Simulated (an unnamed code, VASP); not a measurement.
# CdH2 in two plane-wave programs

Wanted: the spread between two codes on one cell, functional and k mesh. The cell is generated by rule, not measured, and may not be a known phase. The cell is taken from a series of runs on this material, whose earlier steps may have relaxed, scaled, displaced or heated it; both programs get it as it stands.

Calculated with the unnamed code; plane waves, with VASP 6.6.1 beside it; LDA.

The structure was built from a prototype and need not be the compound's stable phase.

### Step 1. The structure

The structure is cubic, space group Fm-3m (No. 225). The conventional cell has a = 4.959 Å, b = 4.959 Å, c = 4.959 Å, α = 90.00°, β = 90.00°, γ = 90.00°. Cd has 8 H at 2.15 Å nearest. Nearest to H lie 4 Cd at 2.15 Å. Farther neighbours are not listed.

### Step 2. The unnamed code: relaxation of cell and atoms, LDA

Unnamed-code runs on norm-conserving files, of PseudoDojo where its log says so.

The relaxed volume is the usual yardstick between codes: in a stiff, nearly cubic crystal its relative difference is about their pressure difference at one cell divided by the bulk modulus.

input.yaml reads:

```yaml
crystal:
  lattice:
    - [-2.4797068773, 0.0, 2.4797068773]
    - [0.0, 2.4797068773, 2.4797068773]
    - [-2.4797068773, 2.4797068773, 0.0]
  atoms:
    - { symbol: Cd, position: [0.0, 0.0, 0.0] }
    - { symbol: H, position: [0.75, 0.75, 0.75] }
    - { symbol: H, position: [0.25, 0.25, 0.25] }
kpoints:
  mp_grid: { grid: [10, 10, 10] }
hamiltonian:
  xc: lda
  pseudopotentials: { kind: nc, accuracy: standard }
scf:
  occupations: { method: gaussian, width: 0.1 }
output:
  forces: true
  stress: true
  eigenvalues: true
relax:
  adjacent_minimum: "off"
  f_tol: 0.003
  max_steps: 80
  cell: { stress_tol: 0.03 }
```

On the command line:

```sh
dft run input.yaml --threads 4 --pin off --max-ram 8192MiB --backend cpu --events-out ev --progress --plain --runs-dir out
```

Numbers of over 12 decimals in the logs are rounded to 6 here.

The log of the run:

```text
Engine: dft, x86_64-unknown-linux-gnu
Pseudopotentials: kind: nc
Pseudopotential: Cd, nc, valence charge 20, recommended cutoff 1387.780699 eV (normal), Cd.nc.paw (PseudoDojo's, or run here from an input of PseudoDojo's; its table is named by hamiltonian.pseudopotentials.accuracy)
Pseudopotential: H, nc, valence charge 1, recommended cutoff 1006.821291 eV (normal), H.nc.paw (PseudoDojo's, or run here from an input of PseudoDojo's; its table is named by hamiltonian.pseudopotentials.accuracy)
Functional definition: SPW92
  exchange = slater_x
  correlation = pw_c
Crystal: 3 atoms, lattice volume = 30.495 Å³
Basis set: ecut = 1387.780699 eV, 3527 PW (Γ)
Bands: 15, of which v1, the nominal top of the filled ones, is band 11 counted from 1 (10 counted from 0)
Symmetry: 48 space group operations
Space group: Fm-3m (ITA 225), of the structure as read, at distance tolerance 3.1e-5 Å
k-points: 47 of 1000
Non-local potential: Cd, projectors of the file, l = 0: 2, l = 1: 2, l = 2: 2
Non-local potential: H, projectors of the file, l = 0: 2, l = 1: 1
Initial density: superposition of atomic densities (chi_scale 0.1, normalization cell, long waves kept (reshape's long-wave potential 0.00 eV rms))
Initial wavefunctions: pseudopotential atomic-orbital guess
Functional: x = slater, c = lda
SCF iter   1: F=—  HF=-4799.976862 eV  |F-HF|=—  |Δ(HF+E_count)|=         —  Δρ=7.18e-2  dr2=1.70e0  ethr=3.10e-3  ⟨swp⟩=5.9  Hψ=3877  notcnv=0
preconditioner: auto → Kerker (q_TF=auto, 2.584 Å⁻¹)  [metal: Δε(μ)=0.088 eV  Ē_g=12.906 eV  σ=0.100 eV  W_gap=0.46  n_scr=14 (ndim 8)  ℏωp=25.2 eV  f_vac=0.002  D(μ)=0.50/eV (n_scr^D=0)]
SCF iter   2: F=—  HF=-4799.551755 eV  |F-HF|=—  |Δ(HF+E_count)|=   4.25e-1  Δρ=3.25e-2  dr2=3.70e-1  ethr=3.10e-3  ⟨swp⟩=2.6  Hψ=1409  notcnv=0
preconditioner: auto → none  [insulator: Δε(μ)=0.103 eV  Ē_g=13.318 eV  σ=0.100 eV  W_gap=0.54  n_scr=14 (ndim 8)  ℏωp=25.2 eV  f_vac=0.005  D(μ)=1.14/eV (n_scr^D=14)  ε∞_Penn≈4.6]
SCF iter   3: F=—  HF=-4799.443502 eV  |F-HF|=—  |Δ(HF+E_count)|=   1.08e-1  Δρ=1.14e-2  dr2=2.36e-2  ethr=1.68e-3  ⟨swp⟩=2.3  Hψ=1169  notcnv=0
SCF iter   4: F=—  HF=-4799.436194 eV  |F-HF|=—  |Δ(HF+E_count)|=   7.31e-3  Δρ=3.52e-3  dr2=1.29e-3  ethr=1.07e-4  ⟨swp⟩=2.0  Hψ=1347  notcnv=0
SCF iter   5: F=—  HF=-4799.436174 eV  |F-HF|=—  |Δ(HF+E_count)|=   2.03e-5  Δρ=5.57e-4  dr2=3.99e-5  ethr=5.87e-6  ⟨swp⟩=2.3  Hψ=1260  notcnv=0
SCF iter   6: F=—  HF=-4799.436301 eV  |F-HF|=—  |Δ(HF+E_count)|=   1.27e-4  Δρ=5.15e-5  dr2=1.88e-7  ethr=1.81e-7  ⟨swp⟩=2.9  Hψ=1349  notcnv=0
SCF iter   7: F=-4799.436301 eV  HF=-4799.436301 eV  |F-HF|=4.22e-9  |Δ(HF+E_count)|=   5.61e-8  Δρ=1.22e-5  dr2=7.07e-9  ethr=4.55e-10  ⟨swp⟩=8.5  Hψ=4087  notcnv=0
SCF 1 converged in 7 iterations: F = -4799.436301 eV  dr2 = 7.07e-9
relax step   1: F+E_penalty+E_count = -4799.43630141 eV  Δ(F+E_penalty+E_count) = +0.000e0 eV  max|allowed force component| = 7.710e-19 eV/Å  Δτ_max = 0.0000 Å  P = +0.342 GPa  Ω = 30.495 Å³  (7 SCF iters, dr2 threshold 1.00e-7 eV, accepted)
[...]
relax step   2: F+E_penalty+E_count = -4799.43609442 eV  Δ(F+E_penalty+E_count) = +2.070e-4 eV  max|allowed force component| = 2.205e-18 eV/Å  Δτ_max = 0.0000 Å  P = -0.394 GPa  Ω = 30.798 Å³  energy of the carried Pulay correction = -1.515e-4 eV  (3 SCF iters, dr2 threshold 2.93e-7 eV, rejected (line search))
[...]
relax step   3: F+E_penalty+E_count = -4799.43637880 eV  Δ(F+E_penalty+E_count) = -7.740e-5 eV  max|allowed force component| = 3.337e-18 eV/Å  Δτ_max = 0.0000 Å  P = -0.003 GPa  Ω = 30.635 Å³  energy of the carried Pulay correction = -7.022e-5 eV  (6 SCF iters, accepted)
[...]
relax step   4: F+E_penalty+E_count = -4799.43645015 eV  Δ(F+E_penalty+E_count) = -7.135e-5 eV  max|allowed force component| = 2.638e-18 eV/Å  Δτ_max = 0.0000 Å  P = +0.004 GPa  Ω = 30.635 Å³  stress off target by 4.43e-3 GPa  SCF on the basis re-selected at this cell (its energy is not comparable with the rows above)  (4 SCF iters)
basis re-selected at this cell: Δ(F+E_penalty+E_count) = -7.135e-5 eV, ΔP = +0.007 GPa vs the last step (what re-selecting the basis moved, of the pressure what is left beyond the Pulay correction that the steps carried, after the strain that the cell walked since its last selection, with what the two solves' SCF thresholds leave and, on support functions, any second-order correction that the steps lacked; it is no m [...]
SCF converged after 4 iterations
Free energy (F): -4799.436450 eV
Harris-Foulkes:  -4799.436450 eV  (|F-HF|=9.09e-13)
Internal energy: -4799.430953 eV  (E = F + TS)
E sigma→0 (E₀):  -4799.433701 eV
Entropy (-TS):   -0.005498 eV (-1.833 meV/atom)
Fermi energy:    10.113797 eV
--- Per-component energies (eV) ---
  E_band       = -466.459325
  E_kinetic    = 1697.994478
  E_local      = -4644.471064  (includes V_loc(G=0)·N_el)
  E_nonlocal   = 99.408998
  E_hartree    = 1488.295148
  E_xc         = -672.846267
  E_vxc        = -595.982008  (∫ρ·V_xc dr)
  E_ewald      = -2767.812245
  E_smearing   = -0.005498  (= −TS)
  E_closure    = -0.000000  (closes the sum)
  Σ components = -4799.436450   (vs F -4799.436450, Δ=0.00e0)
--- Forces (eV/Å), atoms counted from 1 ---
  atom   1  Cd    -0.00000000    -0.00000000    -0.00000000
  atom   2  H      0.00000000     0.00000000    -0.00000000
  atom   3  H     -0.00000000     0.00000000     0.00000000
  max |Σ_I F_I| component: 2.89e-19 eV/Å
--- Stress (GPa, compression-positive) ---
        0.004431      -0.000000      -0.000000
       -0.000000       0.004431       0.000000
       -0.000000       0.000000       0.004431
  P = ⅓ Tr σ = 0.0044 GPa (0.044 kbar)
--- Band table (eV; the first three rows and the last of 47) ---
  k-point 0: bands = [... 7 lower, 1.3644, 1.6922, 1.6922, 10.5593, 20.8325, 20.8325, 20.8325, 21.2596]
  k-point 1: bands = [... 7 lower, 1.3878, 1.6885, 1.6885, 10.5368, 18.7144, 20.2758, 20.2758, 20.4588]
  k-point 2: bands = [... 7 lower, 1.4321, 1.6979, 1.6979, 10.2052, 16.5026, 19.0808, 19.4540, 19.4540]
  k-point 46: bands = [... 7 lower, 1.7545, 1.8898, 6.2446, 7.7746, 9.5176, 12.3878, 18.1630, 21.1615]
--- Relaxed structure (3 steps of the walk, 2 accepted, 1 SCFs on fresh bases) ---
  F+E_penalty+E_count = -4799.43645015 eV   max|allowed force component| = 2.638e-18 eV/Å   (the final SCF, on the basis selected at the relaxed cell)
  cell:  # Å, volume = 30.6351 Å³
    - [-2.483495, 0, 2.483495]
    - [0, 2.483495, 2.483495]
    - [-2.483495, 2.483495, 0]
  atoms:
    - { symbol: Cd, position: [0, 0, 0] }
    - { symbol: H, position: [0.750000, 0.750000, 0.750000] }
    - { symbol: H, position: [0.25, 0.25, 0.25] }
```

The job ended after 3.6 s (4 threads of Intel Xeon Platinum 8488C (Sapphire Rapids), shared host; peak memory 0.58 GiB).

### Step 3. VASP: relaxation of cell and atoms, LDA

The same cell, functional (in two slightly different forms), mesh and smearing now go to VASP, with its own data sets.

Lines of VASP's logs that name or quote its potential files are left out.

INCAR reads:

```
SYSTEM = CdH2
  PREC = Accurate
  ENCUT = 600
  EDIFF = 1E-6
  ISMEAR = 0
  SIGMA = 0.1
  LREAL = .False.
  LASPH = .True.
  NELM = 60
  ALGO = Normal
  ISIF = 3
  LWAVE = .False.
  LCHARG = .False.
  IBRION = 2
  NSW = 100
  EDIFFG = -0.003
```

POSCAR reads:

```
CdH2
1.0
   -2.4797068773      0.0000000000      2.4797068773
    0.0000000000      2.4797068773      2.4797068773
   -2.4797068773      2.4797068773      0.0000000000
Cd H
1 2
Direct
    0.0000000000      0.0000000000      0.0000000000
    0.7500000000      0.7500000000      0.7500000000
    0.2500000000      0.2500000000      0.2500000000
```

KPOINTS reads:

```
Automatic mesh
0
Gamma
  10 10 10
  0 0 0
```

PAW data sets: Cd and H (LDA family, release 64).

On the command line:

```sh
mpirun -np 1 vasp_std > vasp.out
```

The log of the run:

```text
[banner, memory and clock lines left out]
POSCAR found type information on POSCAR CdH
 POSCAR found :  2 types and       3 ions
 LDA part: xc-table for (Slater(with rela. corr.)+CA(PZ))
 , standard interpolation
 POSCAR, INCAR and KPOINTS ok, starting setup
 FFT: planning ... GRIDC
 FFT: planning ... GRID_SOFT
 FFT: planning ... GRID
 WAVECAR not read
 entering main loop
N       E                     dE             d eps       ncg     rms          rms(c)
DAV:   1     0.815208865054E+02    0.81521E+02   -0.82853E+03  1074   0.136E+03
DAV:   2    -0.545693376417E+01   -0.86978E+02   -0.81884E+02  1070   0.286E+02
DAV:   3    -0.749173494809E+01   -0.20348E+01   -0.20180E+01  1169   0.500E+01
DAV:   4    -0.749603742433E+01   -0.43025E-02   -0.43021E-02  1074   0.218E+00
DAV:   5    -0.749604922136E+01   -0.11797E-04   -0.11797E-04  1139   0.118E-01    0.840E+00
DAV:   6    -0.698049272483E+01    0.51556E+00   -0.79818E-01  1296   0.144E+01    0.616E+00
DAV:   7    -0.692625202362E+01    0.54241E-01   -0.16537E-01  1082   0.347E+00    0.223E+00
DAV:   8    -0.692567069948E+01    0.58132E-03   -0.15654E-02  1064   0.201E+00    0.381E-01
DAV:   9    -0.692558337735E+01    0.87322E-04   -0.78464E-04  1055   0.481E-01    0.583E-02
DAV:  10    -0.692557498316E+01    0.83942E-05   -0.78739E-05  1064   0.152E-01    0.177E-02
DAV:  11    -0.692557619901E+01   -0.12159E-05   -0.45664E-06  1046   0.218E-02    0.537E-03
DAV:  12    -0.692557578261E+01    0.41640E-06   -0.13173E-06   517   0.194E-02
   1 F= -.69255758E+01 E0= -.69231203E+01  d E =-.692558E+01
[...]
2 F= -.69260881E+01 E0= -.69236559E+01  d E =-.512310E-03
[...]
3 F= -.69261341E+01 E0= -.69237077E+01  d E =-.558333E-03
[...]
4 F= -.69261128E+01 E0= -.69236981E+01  d E =-.536991E-03
       N       E                     dE             d eps       ncg     rms          rms(c)
DAV:   1    -0.692698705091E+01   -0.87406E-03   -0.17474E-02  1088   0.220E+00    0.220E-01
DAV:   2    -0.692620707231E+01    0.77998E-03   -0.23812E-03  1094   0.922E-01    0.779E-02
DAV:   3    -0.692615283266E+01    0.54240E-04   -0.13227E-04  1142   0.184E-01    0.677E-02
DAV:   4    -0.692614347875E+01    0.93539E-05   -0.14541E-05  1049   0.390E-02    0.519E-03
DAV:   5    -0.692614335112E+01    0.12763E-06   -0.11348E-06   517   0.179E-02
   5 F= -.69261434E+01 E0= -.69237205E+01  d E =-.567569E-03
[... lines that VASP prints between these steps are left out, but for these:]
 ZBRENT: increasing intervall
 ZBRENT: bracketing found
 ZBRENT: interpolating
 reached required accuracy - stopping structural energy minimisation
```

Hardware: 1 MPI rank of an x86-64 processor (model not recorded), shared host.

OUTCAR, selected parts (step 3):

```text
 ion  position               nearest neighbor table
   1  0.000  0.000  0.000-   2 2.15   2 2.15   2 2.15   2 2.15   3 2.15   3 2.15   3 2.15   3 2.15

   2  0.750  0.750  0.750-   1 2.15   1 2.15   1 2.15   1 2.15
   3  0.250  0.250  0.250-   1 2.15   1 2.15   1 2.15   1 2.15

----------------------------------------------------------------------------------------

  volume of cell :      30.4952

  direct lattice vectors                    reciprocal lattice vectors
    -2.479706877  0.000000000  2.479706877    -0.201636736 -0.201636736  0.201636736
     0.000000000  2.479706877  2.479706877     0.201636736  0.201636736  0.201636736
    -2.479706877  2.479706877  0.000000000    -0.201636736  0.201636736 -0.201636736

 Following reciprocal coordinates:
            Coordinates               Weight
  0.000000  0.000000  0.000000      1.000000
  0.100000  0.000000  0.000000      8.000000
  0.200000  0.000000  0.000000      8.000000
  0.300000  0.000000  0.000000      8.000000
  0.400000  0.000000  0.000000      8.000000
  0.500000  0.000000  0.000000      4.000000
  0.100000  0.100000  0.000000      6.000000
  0.200000  0.100000  0.000000     24.000000
  0.300000  0.100000  0.000000     24.000000
  0.400000  0.100000  0.000000     24.000000
  0.500000  0.100000  0.000000     24.000000
 -0.400000  0.100000  0.000000     24.000000
 -0.300000  0.100000  0.000000     24.000000
 -0.200000  0.100000  0.000000     24.000000
 -0.100000  0.100000  0.000000     12.000000
  0.200000  0.200000  0.000000      6.000000
  0.300000  0.200000  0.000000     24.000000
  0.400000  0.200000  0.000000     24.000000
  0.500000  0.200000  0.000000     24.000000
 -0.400000  0.200000  0.000000     24.000000
 -0.300000  0.200000  0.000000     24.000000
 -0.200000  0.200000  0.000000     12.000000
  0.300000  0.300000  0.000000      6.000000
  0.400000  0.300000  0.000000     24.000000
 [... further k-points ...]
[...]
2      -7.2672      2.00000
      3      -7.0021      2.00000
      4      -6.9812      2.00000
      5      -6.8031      2.00000
      6      -6.7320      2.00000
      7       2.0282      0.00000
      8       8.4343      0.00000
      9       9.7193      0.00000
     10      10.1055      0.00000
     11      12.0193      0.00000

 k-point     9 :       0.3000    0.1000    0.0000
  band No.  band energies     occupation
      1      -7.6720      2.00000
      2      -7.1184      2.00000
      3      -6.9758      2.00000
      4      -6.9101      2.00000
      5      -6.6817      2.00000
      6      -6.4147      2.00000
      7       1.2003      2.00000
      8       6.8716      0.00000
      9       8.8437      0.00000
     10       9.0970      0.00000
     11      12.0114      0.00000

 k-point    10 :       0.4000    0.1000    0.0000
  band No.  band energies     occupation
      1      -7.8070      2.00000
      2      -7.0693      2.00000
      3      -6.9863      2.00000
      4      -6.8075      2.00000
      5      -6.6184      2.00000
      6      -5.2795      2.00000
      7      -0.4567      2.00000
      8       6.4044      0.00000
      9       7.8506      0.00000
     10       8.8466      0.00000
     11      11.4746      0.00000

 k-point    11 :       0.5000    0.1000    0.0000
  band No.  band energies     occupation
      1      -7.8902      2.00000
      2      -7.0803      2.00000
      3      -7.0019      2.00000
      4      -6.7200      2.00000
      5      -6.5971      2.00000
      6      -3.7718      2.00000
      7      -2.3110      2.00000
      8       6.2660      0.00000
      9       7.4567      0.00000
     10       9.0063      0.00000
     11      10.7960      0.00000

 [... further k-points ...]

------------------------ aborting loop because EDIFF is reached ----------------------------------------

  FORCE on cell =-STRESS in cart. coord.  units (eV):
  Direction    XX          YY          ZZ          XY          YZ          ZX
  --------------------------------------------------------------------------------------
  augment    32.73173    32.73173    32.73173     0.00000    -0.00000     0.00000
  -------------------------------------------------------------------------------------
  Total        0.0076932      0.0076932      0.0076932      0.0000000      0.0000000      0.0000000
  in kB        0.4006854      0.4006854      0.4006854      0.0000000      0.0000000      0.0000000
  external PRESSURE =       0.4006854 kB  Pullay stress =       0.0000000 kB

 VOLUME and BASIS-vectors are now :
 -----------------------------------------------------------------------------
  energy-cutoff  :      600.00
  volume of cell :       30.76
      direct lattice vectors                 reciprocal lattice vectors
    -2.486916052 -0.000000000  2.486916052    -0.201052223 -0.201052223  0.201052223
     0.000000000  2.486916052  2.486916052     0.201052223  0.201052223  0.201052223
    -2.486916052  2.486916052  0.000000000    -0.201052223  0.201052223 -0.201052223

 POSITION                                       TOTAL-FORCE (eV/Angst)
 -----------------------------------------------------------------------------------
     -0.00000      0.00000      0.00000        -0.000000      0.000000     -0.000000
     -3.73037      3.73037      3.73037         0.000000      0.000000     -0.000000
     -1.24346      1.24346      1.24346        -0.000000     -0.000000      0.000000
 -----------------------------------------------------------------------------------
    total drift:                                0.000000     -0.000000      0.000000

  FREE ENERGIE OF THE ION-ELECTRON SYSTEM (eV)
  ---------------------------------------------------
  free  energy   TOTEN  =        -6.9261433511 eV

  energy  without entropy=       -6.9212975812  energy(sigma->0) =       -6.92372047

 reached required accuracy - stopping structural energy minimisation

[... 13 further parts left out ...]
```

### Step 4. Differences

Known differences besides the potentials themselves: the two LDA forms differ slightly; the data sets hold 22 valence electrons in the unnamed code (on norm-conserving files, of PseudoDojo where its log says so) and 14 in VASP; the cutoff is 1387.78 eV in the unnamed code and 600 eV in VASP; VASP's log shows a relativistic correction to its local exchange, the unnamed code's none; the unnamed code adds a Pulay correction to the stress that steers its cell, VASP none. Total energies have different zeros and are not compared.

The two programs side by side:

| quantity | unnamed code | VASP | difference |
| --- | --- | --- | --- |
| volume (Å³) | 30.64 | 30.76 | -0.41 % |
| edge a after relaxation, in the typed setting (Å) | 3.512 | 3.517 | -0.14 % |

### Step 5. Outcome

| Item | Value |
| --- | --- |
| difference in volume (relaxation of cell and atoms, LDA) | -0.41 % |

**Reading.** The difference in volume is -0.41 % (relaxation of cell and atoms, LDA), within the 1.2 % picked in this series as the mark of a large difference, as far as the stopping tolerances let one tell. The data sets hold unlike numbers of valence electrons (22 in the unnamed code and 14 in VASP), so part of the differences may come from the potentials. Such differences can come from data sets, numerical settings and the points named under the comparisons, not from the functional's error against experiment.

[Lines on the potential files, build, host, timing and source positions are cut from VASP's logs without a mark.]

[Logs are printed without paths, hosts, clocks, repeated set-up lines and the standing remarks that a program may print on its own settings, such as how far it seeks lower states.]

[Hosts, paths, dates, database ids (printed as entryN), source tags and the programs' standing remarks are cut or masked in the printed files.]

[VASP runs that did not converge can be left out without a line of their own.]
